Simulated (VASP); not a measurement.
A cell of Li2O (antifluorite) near equilibrium:

```xyz
3
Lattice="0.0000 2.3118 2.3118 2.3118 0.0000 2.3118 2.3118 2.3118 0.0000" Properties=species:S:1:pos:R:3 pbc="T T T"
Li     1.1559     1.1559     1.1559
Li     3.4677     3.4677     3.4677
O      2.3118     2.3118     0.0000
```

Method: PBE GGA, VASP's PBE PAW potentials (set 64) (plane waves; VASP 6.6.1).

| run | ΔE (meV/atom) | σxx | σyy | σzz | largest shear component, with its sign (GPa) | largest force (eV/Å) | gap (eV) |
|---|---|---|---|---|---|---|---|
| as it is | 0.0 | -0.19 | -0.19 | -0.19 | 0.00 | 0.000 | 4.97 |
| after one change | 2.5 | 4.01 | 0.27 | 0.27 | 0.00 | 0.000 | 4.93 |
Stress is in GPa, positive when the cell is compressed; gaps are those on the k-mesh, and 0.00 means metallic.

Task: Which change was made?
A) atom 3 (O) moved by 0.100 Å along x
B) uniaxial strain of -2.0 % along x
C) atom 3 (O) moved by -0.150 Å along z
D) uniaxial strain of +3.0 % along y

Result: B, uniaxial strain of -2.0 % along x

The compound is Li2O in the antifluorite structure.
